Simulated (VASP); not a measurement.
A cell of ZrSe₂ (1T layered) near equilibrium:

```
CELL_PARAMETERS angstrom
      1.90209    -3.29452     0.00000
      1.90209     3.29452     0.00000
      0.00000     0.00000     6.64440
ATOMIC_POSITIONS crystal
  Zr 0.00000 0.00000 0.00000
  Se 0.33333 0.66667 0.23783
  Se 0.66667 0.33333 0.76217
```

Computed with PBE GGA, VASP's PBE PAW potentials (set 64) (plane waves; VASP).

Without a dispersion term in the relaxation, distances and binding between the weakly bound layers, chains or molecules are unreliable, and so is what depends on them.

| run | ΔE (meV/atom) | σxx | σyy | σzz | largest shear component, with its sign (GPa) | gap (eV) |
|---|---|---|---|---|---|---|
| as it is | 0.0 | 0.12 | 0.12 | 0.16 | 0.00 | 0.39 |
| after one change | 14.4 | 3.84 | 3.84 | 3.46 | 0.00 | 0.31 |
The atoms kept their fractional coordinates and weren't relaxed after the change, so the stress is that of clamped ions. Stress is in GPa, positive when the cell is compressed; gaps are those on the k-mesh, and 0.00 means metallic.

### Question
Which change was made?
(A) isotropic strain of -1.5 %
(B) isotropic strain of +0.5 %
(C) shear strain γ_xy = -1.0 %
(D) biaxial strain of +0.5 % in the xy plane

### Answer
A, isotropic strain of -1.5 %

The compound is ZrSe2 in the 1T layered structure.
